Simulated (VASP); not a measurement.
# ZnCdO2 (Cm) in VASP: single point with PBEsol

Aim: the single point of ZnCdO2 with PBEsol.

Everything below comes from runs of VASP 6.6.1. Logs are shortened: lines on timing, memory, paths and dates and some standing lists are left out, and cuts for length are marked.

## (1) The cell of the first run

Symmetry: Cm, No. 8, monoclinic system. The conventional cell has a = 12.348 Å, b = 3.384 Å, c = 5.966 Å, α = 90.00°, β = 117.75°, γ = 90.00°. Within 2.9 Å of Cd (site symmetry m) lie 4 O at 2.16 to 2.20 Å. Within 2.9 Å of Cd (site symmetry m) lie 4 O at 2.17 to 2.19 Å. Within 2.6 Å of Zn (site symmetry m) lie 4 O at 1.95 to 2.01 Å. Zn (site symmetry m) has 4 O at 1.98 to 2.01 Å within 2.6 Å. O (site symmetry m) has 2 Zn at 1.98 Å and 2 Cd at 2.19 Å within 2.6 Å. Within 2.6 Å of O (site symmetry m) lie 2 Zn at 1.98 to 2.00 Å and 2 Cd at 2.17 Å. Within 2.6 Å of O (site symmetry m) lie 1 Zn at 1.95 Å and 3 Cd at 2.16 to 2.17 Å. O (site symmetry m) has 3 Zn at 2.01 Å and 1 Cd at 2.20 Å within 2.7 Å.

## (2) Single point, PBEsol

Contents of INCAR:

```
SYSTEM = ZnCdO2
ALGO = Normal
EDIFF = 1E-6
ENCUT = 600
GGA = PS
GGA_COMPAT = .False.
ISIF = 2
ISMEAR = 0
LASPH = .True.
LCHARG = .True.
LELF = .True.
LREAL = .False.
LVHAR = .True.
LWAVE = .False.
NBANDS = 46
NELM = 120
PREC = Accurate
SIGMA = 0.1
```

Contents of KPOINTS:

```
k-points
0
Gamma
  6 6 6
  0 0 0
```

Contents of POSCAR:

```
ZnCdO2
1.0
   -3.3842864983      0.0000000000      0.0000000000
    0.0000000000      5.9657793302     -0.0586855503
    1.6921432492     -2.9286341457     -5.4352351437
Cd Zn O
2 2 4
Direct
   -0.0070204715      0.3286028273     -0.0140409431
    0.7575044154      0.4269363007      0.5150088307
    0.5057314612      0.8428612932      0.0114629223
    0.2437343633      0.9058989667      0.4874687267
    0.7931382436      0.1001563270      0.5862764873
    0.3233837848      0.6843675156      0.6467675696
    0.5600408285      0.2059979288      0.1200816570
    0.0594873748      0.7411788407      0.1189747495
```

Potentials or basis: VASP PAW PBE potentials, release 64 (Cd, Zn, O).

The run is started by

```bash
> cat potpaw_PBE.64/Cd/POTCAR potpaw_PBE.64/Zn/POTCAR potpaw_PBE.64/O/POTCAR > POTCAR
> mpirun -np 1 vasp_std > vasp.out
```

OUTCAR:

```text
SYSTEM = ZnCdO2
   EDIFF = 1E-6
   ENCUT = 600
   GGA = PS
   ISIF = 2
   ISMEAR = 0
   LASPH = .True.
   LREAL = .False.
   NELM = 120
   PREC = Accurate

 ion  position               nearest neighbor table
   1  0.993  0.329  0.986-   7 2.16   7 2.16   5 2.19   8 2.20   2 3.22   4 3.39   4 3.39   4 3.39
                             2 3.48   2 3.48
   2  0.758  0.427  0.515-   7 2.17   6 2.17   6 2.17   5 2.19   1 3.22   3 3.37   3 3.37   4 3.39
                             4 3.39   1 3.48   1 3.48
   3  0.506  0.843  0.011-   7 1.95   6 2.00   8 2.01   8 2.01   2 3.37   2 3.37
   4  0.244  0.906  0.487-   5 1.98   5 1.98   6 1.98   8 2.01   1 3.39   1 3.39   2 3.39   2 3.39
                             1 3.39
   5  0.793  0.100  0.586-   4 1.98   4 1.98   2 2.19   1 2.19
   6  0.323  0.684  0.647-   4 1.98   3 2.00   2 2.17   2 2.17
   7  0.560  0.206  0.120-   3 1.95   1 2.16   1 2.16   2 2.17
   8  0.059  0.741  0.119-   3 2.01   3 2.01   4 2.01   1 2.20

  LATTYP: Found a base centered monoclinic cell.
 ALAT       =    12.3480652779
 B/A-ratio  =     0.2740742312
 C/A-ratio  =     0.4831581171
 COS(beta)  =    -0.4656646056

  Lattice vectors:

 A1 = (   1.6921432492,  -2.9286341457,  -5.4352351437)
 A2 = (  -1.6921432491,  -2.9286341457,  -5.4352351437)
 A3 = (   0.0000000000,   5.9657793302,  -0.0586855503)

Analysis of symmetry for initial positions (statically):
=====================================================================
 Subroutine PRICEL returns:
 Original cell was already a primitive cell.

 Routine SETGRP: Setting up the symmetry group for a
 base centered monoclinic supercell.

 Subroutine GETGRP returns: Found  2 space group operations
 (whereof  2 operations were pure point group operations)
 out of a pool of  4 trial point group operations.

The static configuration has the point symmetry C_1h.

Analysis of symmetry for dynamics (positions and initial velocities):
=====================================================================
 Subroutine PRICEL returns:
 Original cell was already a primitive cell.

 Routine SETGRP: Setting up the symmetry group for a
 base centered monoclinic supercell.

 Subroutine GETGRP returns: Found  2 space group operations
 (whereof  2 operations were pure point group operations)
 out of a pool of  4 trial point group operations.

The dynamic configuration has the point symmetry C_1h.

 Subroutine INISYM returns: Found  2 space group operations
[... 114 lines left out ...]
   NFREE  =      0    steps in history (QN), initial steepest desc. (CG)
   ISIF   =      2    stress and relaxation
   ISYM   =      2    0-nonsym 1-usesym 2-fastsym
   POTIM  = 0.5000    time-step for ionic-motion
   TEBEG  =    0.0;   TEEND  =   0.0 temperature during run
   PSTRESS=    0.0 pullay stress
   NELECT =      72.0000    total number of electrons
   NUPDOWN=      -1.0000    fix difference up-down
   EMIN   =  10.00;   EMAX   =-10.00  energy-range for DOS
   EFERMI =   0.00;   METHOD = LEGACY
   ISMEAR =     0;   SIGMA  =   0.10  broadening in eV -4-tet -1-fermi 0-gaus
   EFERMI_NEDOS =   21; number of points for ismear=-14 and -15
   IALGO  =     38    algorithm
   IMIX   =      4    mixing-type and parameters
     AMIX     =   0.40;   BMIX     =  1.00
     AMIX_MAG =   1.60;   BMIX_MAG =  1.00
  volume/ion in A,a.u.               =      13.79        93.06
  Fermi-wavevector in a.u.,A,eV,Ry     =   1.420047  2.683500 27.436617  2.016534
  Thomas-Fermi vector in A             =   2.541004
   LORBIT       =      0    0 simple, 1 ext, 2 COOP (PROOUT), +10 PAW based schemes
   GGA     = PS    functional components
   LHFCALC =     F    Hartree Fock is set to
   AEXX    =    0.0000 exact exchange contribution
   IVDW    =     0    specifies the selected vdW correction
   LEPSILON=     F    determine dielectric tensor
   LRPA    =     F    only Hartree local field effects (RPA)
 non-spin polarized calculation
 Gauss-broadening in eV      SIGMA  =   0.10
  energy-cutoff  :      600.00
  volume of cell :      110.32
 maximum number of plane-waves:      3705
   NGX = 13   NGY = 23   NGZ = 25

 number of electron      72.0000010 magnetization

 Free energy of the ion-electron system (eV)
  ---------------------------------------------------
  ext. energy  EPLUGINS =         0.00000000
  ---------------------------------------------------
  free energy    TOTEN  =       -35.97749564 eV

  energy without entropy =      -35.97642647  energy(sigma->0) =      -35.97696105

 E-fermi :   0.8252     XC(G=0): -10.8978

 val. band max:        0.7827970450   @ k =   0.0000   0.0000   0.0000
 cond. band min:       1.5323901887   @ k =   0.0000   0.0000   0.1667
 fundamental gap:      0.7495931437
 Fermi energy:         0.8251527737

 k-point     1 :       0.0000    0.0000    0.0000
  band No.  band energies     occupation
      1     -16.7347      2.00000
      2     -16.1971      2.00000
      3     -16.1182      2.00000
      4     -16.0999      2.00000
      5      -6.4098      2.00000
      6      -6.2163      2.00000
[... 1165 lines left out ...]
     45       9.8303      0.00000
     46      10.1044      0.00000

 [... further k-points ...]

------------------------ aborting loop because EDIFF is reached ----------------------------------------

  FORCE on cell =-STRESS in cart. coord.  units (eV):
  Direction    XX          YY          ZZ          XY          YZ          ZX
  --------------------------------------------------------------------------------------
  -------------------------------------------------------------------------------------
  Total        0.6589891      0.5935383      0.5091151     -0.0000000     -0.0057512     -0.0000000
  in kB        9.5706248      8.6200704      7.3939768     -0.0000000     -0.0835257     -0.0000000
  external PRESSURE =       8.5282240 kB  Pullay stress =       0.0000000 kB

 VOLUME and BASIS-vectors are now :
 -----------------------------------------------------------------------------
  energy-cutoff  :      600.00
  volume of cell :      110.32
      direct lattice vectors                 reciprocal lattice vectors
    -3.384286498  0.000000000  0.000000000    -0.295483258 -0.000900160 -0.091507312
     0.000000000  5.965779330 -0.058685550     0.000000000  0.166738906 -0.089842894
     1.692143249 -2.928634146 -5.435235144     0.000000000 -0.001800320 -0.183014625

 POSITION                                       TOTAL-FORCE (eV/Angst)
 -----------------------------------------------------------------------------------
     -1.69214     -0.92714     -5.37820        -0.000000      0.042114      0.016882
     -1.69214      1.03874     -2.82425         0.000000     -0.001949     -0.007957
     -1.69214      4.99475     -0.11177         0.000000      0.005677     -0.026245
      0.00000      3.97678     -2.70267        -0.000000     -0.010735      0.030966
     -1.69214     -1.11948     -3.19243        -0.000000     -0.043027      0.038351
      0.00000      2.18864     -3.55550         0.000000      0.072429     -0.041225
     -1.69214      0.87726     -0.66476        -0.000000     -0.086426      0.013297
     -0.00000      4.07328     -0.69015         0.000000      0.021917     -0.024069
 -----------------------------------------------------------------------------------
    total drift:                                0.000046      0.001222      0.000046

  FREE ENERGIE OF THE ION-ELECTRON SYSTEM (eV)
  ---------------------------------------------------
  free  energy   TOTEN  =       -35.9774956407 eV

  energy  without entropy=      -35.9764264678  energy(sigma->0) =      -35.97696105
```

OSZICAR:

```text
N       E                     dE             d eps       ncg     rms          rms(c)
DAV:   1     0.848811495638E+03    0.84881E+03   -0.38966E+04  6256   0.215E+03
DAV:   2     0.763343356217E+02   -0.77248E+03   -0.73275E+03  6346   0.542E+02
DAV:   3    -0.371751526540E+02   -0.11351E+03   -0.11091E+03  6812   0.193E+02
DAV:   4    -0.423390592296E+02   -0.51639E+01   -0.51293E+01  7152   0.446E+01
DAV:   5    -0.423855498722E+02   -0.46491E-01   -0.46478E-01  6780   0.449E+00    0.211E+01
DAV:   6    -0.357064046190E+02    0.66791E+01   -0.19540E+01 10790   0.686E+01    0.141E+01
DAV:   7    -0.361100511013E+02   -0.40365E+00   -0.62546E+00  6542   0.194E+01    0.968E+00
DAV:   8    -0.362493124364E+02   -0.13926E+00   -0.25673E+00  7486   0.117E+01    0.403E+00
DAV:   9    -0.359710774979E+02    0.27823E+00   -0.72164E-01  8960   0.922E+00    0.802E-01
DAV:  10    -0.359769245565E+02   -0.58471E-02   -0.14007E-01  6514   0.214E+00    0.172E-01
DAV:  11    -0.359773815585E+02   -0.45700E-03   -0.28621E-03  7856   0.635E-01    0.142E-01
DAV:  12    -0.359774842219E+02   -0.10266E-03   -0.37254E-04  6784   0.251E-01    0.580E-02
DAV:  13    -0.359775096274E+02   -0.25406E-04   -0.80573E-05  8042   0.125E-01    0.416E-02
DAV:  14    -0.359774986372E+02    0.10990E-04   -0.28583E-05  7612   0.577E-02    0.213E-02
DAV:  15    -0.359774953584E+02    0.32788E-05   -0.18724E-05  8714   0.456E-02    0.754E-03
DAV:  16    -0.359774956407E+02   -0.28234E-06   -0.41035E-06  5886   0.222E-02
   1 F= -.35977496E+02 E0= -.35976961E+02  d E =-.106917E-02
```

stdout:

```text
POSCAR found type information on POSCAR CdZnO
 POSCAR found :  3 types and       8 ions
 scaLAPACK will be used
 -----------------------------------------------------------------------------
|                                                                             |
|                                                                             |
|     You enforced a specific xc type in the INCAR file but a different       |
|     I HOPE YOU KNOW WHAT YOU ARE DOING!                                     |
|                                                                             |
 -----------------------------------------------------------------------------

 LDA part: xc-table for (Slater+PW92), standard interpolation
 POSCAR, INCAR and KPOINTS ok, starting setup
 FFT: planning ... GRIDC
 FFT: planning ... GRID_SOFT
 FFT: planning ... GRID
 WAVECAR not read
 entering main loop
```

Wall time 11 min (1 thread of Oxide Virtual Turin-like, shared host); peak memory 0.46 GiB.

Results:

- Free energy: -35.9775 eV
- Pressure: 0.9 GPa
- Largest force: 0.087 eV/Å
- Band gap on the k mesh: 0.01 eV

Forces on the atoms (eV/Å):
```
Cd   0.000  0.042  0.017
Cd   0.000 -0.002 -0.008
Zn   0.000  0.006 -0.026
Zn   0.000 -0.011  0.031
O    0.000 -0.043  0.038
O    0.000  0.072 -0.041
O    0.000 -0.086  0.013
O    0.000  0.022 -0.024
```

Stress tensor (GPa, compression positive):
```
 0.96  0.00  0.00
 0.00  0.86 -0.01
 0.00 -0.01  0.74
```

Caveat: the smearing spreads over this small gap; semilocal functionals underestimate gaps, and a narrow one can read as zero; the PAW data sets were made with another functional, which shifts forces and pressure a little.

The gap in the log of VASP goes by the Fermi energy; the results here count the filled bands.